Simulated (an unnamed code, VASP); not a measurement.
# YIrS3 in two plane-wave programs, part 2 of 2

One calculation is typed for both programs; each brings its own data sets. How far apart do they land? The cell is generated by rule, not measured, and may not be a known phase. The cell is taken from a series of runs on this material, whose earlier steps may have relaxed, scaled, displaced or heated it; both programs get it as it stands.

VASP 6.6.1 and the unnamed code.

So far: Set-up; VASP: relaxation of cell and atoms, LDA.

The structure was built from a prototype and need not be the compound's stable phase.

## (3) the unnamed code: relaxation of cell and atoms, LDA

Level of this step: the unnamed code beside VASP: Kohn-Sham DFT, plane waves, LDA (unnamed code).

The unnamed code runs on its default PAW (the set named soft_2) files.

The same cell, functional (in two slightly different forms), mesh and smearing now go to the unnamed code, which takes its cutoff from its data sets.

input.yaml

```yaml
crystal:
  lattice:
    - [5.2767, 0.0, 0.0]
    - [0.0, 5.2767, 0.0]
    - [0.0, 0.0, 5.2767]
  atoms:
    - { symbol: "Y", position: [0.0, 0.0, 0.0] }
    - { symbol: Ir, position: [0.5, 0.5, 0.5] }
    - { symbol: S, position: [0.5, 0.5, 0.0] }
    - { symbol: S, position: [0.5, 0.0, 0.5] }
    - { symbol: S, position: [0.0, 0.5, 0.5] }
kpoints:
  mp_grid: { grid: [4, 4, 4] }
hamiltonian:
  xc: lda
scf:
  occupations: { method: fermi_dirac, width: 0.02 }
relax:
  f_tol: 0.01
  max_steps: 80
  cell: {}
output:
  write_density: true
  write_potential: true
  elf: true
  volumetric_format: npy
```

Run with:

```bash
> dft run input.yaml --threads 4 --pin off --max-ram 9216MiB --backend cpu --events-out ev --progress --plain --runs-dir out
```

Numbers of over 12 decimals in the logs are rounded to 6 here.

Output:

```text
Engine: dft, aarch64-unknown-linux-gnu
Pseudopotentials: kind: paw
Pseudopotential: Y, paw, valence charge 11, recommended cutoff 420 eV (normal), Y.paw
Pseudopotential: Ir, paw, valence charge 17, recommended cutoff 420 eV (normal), Ir.paw
Pseudopotential: S, paw, valence charge 6, recommended cutoff 420 eV (normal), S.paw
Functional definition: SPW92
  exchange = slater_x
  correlation = pw_c
Crystal: 5 atoms, lattice volume = 146.922 Å³
Basis set: ecut = 420 eV, 2897 PW (Γ)
Bands: 28, of which v1, the nominal top of the filled ones, is band 23 counted from 1 (22 counted from 0)
Symmetry: 48 space group operations
Space group: Pm-3m (ITA 221), of the structure as read, at distance tolerance 5.3e-5 Å
k-points: 10 of 64
Non-local potential: Y, projectors of the file, l = 0: 3, l = 1: 2, l = 2: 2, l = 3: 1
Non-local potential: Ir, projectors of the file, l = 0: 3, l = 1: 2, l = 2: 2, l = 3: 1
Non-local potential: S, projectors of the file, l = 0: 2, l = 1: 2, l = 2: 2
PAW form: soft (Blöchl's): semilocal exchange-correlation on the pseudo side does not see the compensation charge
PAW frozen core: Y, regenerated for the run's functional, and the local potential with it (the file was generated under x = pbe(κ = 0.804, μ = 0.219515), c = pbe(β = 0.066725))
PAW frozen core: Ir, regenerated for the run's functional, and the local potential with it (the file was generated under x = pbe(κ = 0.804, μ = 0.219515), c = pbe(β = 0.066725))
PAW frozen core: S, regenerated for the run's functional, and the local potential with it (the file was generated under x = pbe(κ = 0.804, μ = 0.219515), c = pbe(β = 0.066725))
PAW one-centre angular grid: Y, 590 points (default); XC on 64 Gauss nodes
PAW one-centre angular grid: Ir, 590 points (default); XC on 64 Gauss nodes
PAW one-centre angular grid: S, 110 points (default); XC on 64 Gauss nodes
Initial density: superposition of atomic densities (neutral atoms: chi_scale 0, normalization atom), corrected by the library's trained network
Initial wavefunctions: pseudopotential atomic-orbital guess
Functional: x = slater, c = lda
SCF iter   1: F=—  HF=-18015.642654 eV  |F-HF|=—  |Δ(HF+E_count)|=         —  Δρ=1.05e-2  dr2=2.73e-1  ethr=1.77e-3  ⟨swp⟩=5.9  Hψ=1091  notcnv=0
preconditioner: auto → Kerker (q_TF=auto, 2.248 Å⁻¹)  [metal: Δε(μ)=0.049 eV  Ē_g=5.008 eV  σ=0.020 eV  W_gap=0.44  n_scr=26 (ndim 8)  ℏωp=16.8 eV  f_vac=0.000  D(μ)=8.79/eV (n_scr^D=80)]
SCF iter   2: F=—  HF=-18015.612152 eV  |F-HF|=—  |Δ(HF+E_count)|=   3.05e-2  Δρ=5.14e-3  dr2=7.09e-2  ethr=5.93e-4  ⟨swp⟩=1.0  Hψ=360  notcnv=0
SCF iter   3: F=—  HF=-18015.600826 eV  |F-HF|=—  |Δ(HF+E_count)|=   1.13e-2  Δρ=7.03e-4  dr2=2.92e-3  ethr=1.54e-4  ⟨swp⟩=2.0  Hψ=370  notcnv=0  defer=3
SCF iter   4: F=—  HF=-18015.600260 eV  |F-HF|=—  |Δ(HF+E_count)|=   5.66e-4  Δρ=1.96e-4  dr2=9.25e-5  ethr=6.35e-6  ⟨swp⟩=2.0  Hψ=335  notcnv=0  defer=4
SCF iter   5: F=—  HF=-18015.600255 eV  |F-HF|=—  |Δ(HF+E_count)|=   4.77e-6  Δρ=4.69e-5  dr2=6.22e-6  ethr=2.01e-7  ⟨swp⟩=2.5  Hψ=425  notcnv=0  defer=3
SCF iter   6: F=—  HF=-18015.600256 eV  |F-HF|=—  |Δ(HF+E_count)|=   2.52e-7  Δρ=1.02e-5  dr2=2.62e-7  ethr=1.35e-8  ⟨swp⟩=1.9  Hψ=335  notcnv=0  defer=3
SCF iter   7: F=-18015.600256 eV  HF=-18015.600256 eV  |F-HF|=4.10e-9  |Δ(HF+E_count)|=   5.00e-8  Δρ=2.50e-6  dr2=1.96e-8  ethr=2.17e-10  ⟨swp⟩=7.6  Hψ=1630  notcnv=0
SCF 1 converged in 7 iterations: F = -18015.600256 eV  dr2 = 1.96e-8
  greatest PAW one-centre occupation: 1.000 electrons in one spin orbital (limit 2), on the Ir atom at site 1 (counted from 0), in its partial waves of l = 0
relax step   1: F+E_penalty+E_count = -18015.60025568 eV  Δ(F+E_penalty+E_count) = +0.000e0 eV  max|allowed force component| = 6.663e-28 eV/Å  Δτ_max = 0.0000 Å  P = -20.157 GPa  Ω = 146.922 Å³  (7 SCF iters, dr2 threshold 1.00e-7 eV, accepted)
[...]
relax step   5: F+E_penalty+E_count = -18020.33620617 eV  Δ(F+E_penalty+E_count) = -1.049e-1 eV  max|allowed force component| = 8.283e-30 eV/Å  Δτ_max = 0.0000 Å  P = -0.202 GPa  Ω = 96.465 Å³  energy of the carried Pulay correction = +2.855e-3 eV  (6 SCF iters, dr2 threshold 5.00e-7 eV, accepted)
[...]
relax step   6: F+E_penalty+E_count = -18020.33631579 eV  Δ(F+E_penalty+E_count) = -1.096e-4 eV  max|allowed force component| = 1.561e-29 eV/Å  Δτ_max = 0.0000 Å  P = -0.006 GPa  Ω = 96.312 Å³  energy of the carried Pulay correction = +2.865e-3 eV  (6 SCF iters, dr2 threshold 1.02e-7 eV, accepted)
[...]
relax step   7: F+E_penalty+E_count = -18020.33229604 eV  Δ(F+E_penalty+E_count) = +4.020e-3 eV  max|allowed force component| = 1.843e-29 eV/Å  Δτ_max = 0.0000 Å  P = -0.005 GPa  Ω = 96.312 Å³  stress off target by 5.26e-3 GPa  SCF on the basis re-selected at this cell (its energy is not comparable with the rows above)  (6 SCF iters)
basis re-selected at this cell: Δ(F+E_penalty+E_count) = +4.020e-3 eV, ΔP = +0.000 GPa vs the last step (what re-selecting the basis moved, of the pressure what is left beyond the Pulay correction that the steps carried, after the strain that the cell walked since its last selection, with what the two solves' SCF thresholds leave and, on support functions, any second-order correction that the steps lacked; it is no measure of the basis error at this ecutwfc). The dense FFT grid was sized anew with the basis: this SCF ran on 32×32×32 points, the steps before it on 36×36×36, so part of this shift can come from that change (see relax.cell in the input reference). [rest of the remark cut]
SCF converged after 6 iterations
Free energy (F): -18020.332296 eV
Harris-Foulkes:  -18020.332296 eV  (|F-HF|=0.00e0)
Internal energy: -18020.324171 eV  (E = F + TS)
E sigma→0 (E₀):  -18020.328234 eV
Entropy (-TS):   -0.008125 eV (-1.625 meV/atom)
Fermi energy:    10.975133 eV
--- Per-component energies (eV) ---
  E_band       = -358.867014
  E_kinetic    = 1256.768730
  E_local      = -3149.581698  (includes V_loc(G=0)·N_el)
  E_nonlocal   = 223.185532
  E_hartree    = 1193.743977
  E_xc         = -729.063157
  E_vxc        = -764.439344  (∫ρ·V_xc dr)
  E_paw        = -13384.809375  (= ΣΔE_a)
  E_vpaw       = -312.288202  (= ΣTr[D̂ρ^β])
  E_aug_tail   = 0.000049  (compensation charges beyond the density's cutoff)
  E_ewald      = -3431.769010
  E_core_change = 1.200781  (= ΣΔE_core)
  E_smearing   = -0.008125  (= −TS)
  E_closure    = 0.000000  (closes the sum)
  Σ components = -18020.332296   (vs F -18020.332296, Δ=0.00e0)
--- Forces (eV/Å), atoms counted from 1 ---
  atom   1  Y      0.00000000    -0.00000000     0.00000000
  atom   2  Ir     0.00000000     0.00000000    -0.00000000
  atom   3  S     -0.00000000     0.00000000     0.00000000
  atom   4  S     -0.00000000    -0.00000000    -0.00000000
  atom   5  S     -0.00000000    -0.00000000    -0.00000000
  max |Σ_I F_I| component: 2.35e-29 eV/Å
--- Stress (GPa, compression-positive) ---
       -0.005258      -0.000000      -0.000000
       -0.000000      -0.005258      -0.000000
       -0.000000      -0.000000      -0.005258
  P = ⅓ Tr σ = -0.0053 GPa (-0.053 kbar)
--- Band table (eV; the first three rows and the last of 10) ---
  k-point 0: bands = [... 19 lower, 9.2155, 9.8779, 9.8779, 10.1943, 10.1943, 10.1943, 11.6532, 12.2036, ... 1 higher]
  k-point 1: bands = [... 19 lower, 9.6295, 9.6295, 10.1000, 10.6492, 10.6492, 11.3893, 12.6273, 12.7932, ... 1 higher]
  k-point 2: bands = [... 19 lower, 9.6068, 9.6068, 10.1532, 11.3401, 11.3401, 11.9087, 12.6802, 13.1640, ... 1 higher]
  k-point 9: bands = [... 19 lower, 10.9729, 11.0351, 11.0351, 11.0351, 12.2577, 13.0535, 13.0535, 13.0535, ... 1 higher]
--- Relaxed structure (6 steps of the walk, 6 accepted, 1 SCFs on fresh bases) ---
  F+E_penalty+E_count = -18020.33229604 eV   max|allowed force component| = 1.843e-29 eV/Å   (the final SCF, on the basis selected at the relaxed cell)
  cell:  # Å, volume = 96.3121 Å³
    - [4.583814, 0, 0]
    - [0, 4.583814, 0.0]
    - [0, 0.0, 4.583814]
  atoms:
    - { symbol: Y, position: [0, 0, 0] }
    - { symbol: Ir, position: [0.5, 0.5, 0.5] }
    - { symbol: S, position: [0.5, 0.5, 0] }
    - { symbol: S, position: [0.5, 0, 0.5] }
    - { symbol: S, position: [0, 0.5, 0.5] }
```

Wall time 6.9 s (4 threads of Arm Neoverse V1, shared host); peak memory 0.45 GiB.

## (4) Differences

Known differences besides the potentials themselves: the two LDA forms differ slightly; the data sets hold 46 valence electrons in the unnamed code (on its default PAW (the set named soft_2) files) and 38 in VASP; the cutoff is 420 eV in the unnamed code and 600 eV in VASP; VASP's log shows a relativistic correction to its local exchange, the unnamed code's none; the unnamed code adds a Pulay correction to the stress that steers its cell, VASP none. Total energies have different zeros and are not compared.

Compared:

| quantity | unnamed code | VASP | difference |
| --- | --- | --- | --- |
| volume (Å³) | 96.31 | 96.86 | -0.56 % |
| edge a after relaxation, in the typed setting (Å) | 4.584 | 4.592 | -0.19 % |

## (5) What came out

```yaml
difference_in_volume_relaxation_of_cell_and_atoms_lda: -0.56 %
```

The difference in volume is -0.56 % (relaxation of cell and atoms, LDA), within the 1.2 % picked in this series as the mark of a large difference, as far as the stopping tolerances let one tell. The data sets hold unlike numbers of valence electrons (46 in the unnamed code and 38 in VASP), so part of the differences may come from the potentials. How closely two codes agree says nothing of how well the functional describes the real material.

[Lines on the potential files, build, host, timing and source positions are cut from VASP's logs without a mark.]

[Logs are printed without paths, hosts, clocks, repeated set-up lines and the standing remarks that a program may print on its own settings, such as how far it seeks lower states.]

[Hosts, paths, dates, database ids (printed as entryN), source tags and the programs' standing remarks are cut or masked in the printed files.]

[VASP runs that did not converge can be left out without a line of their own.]
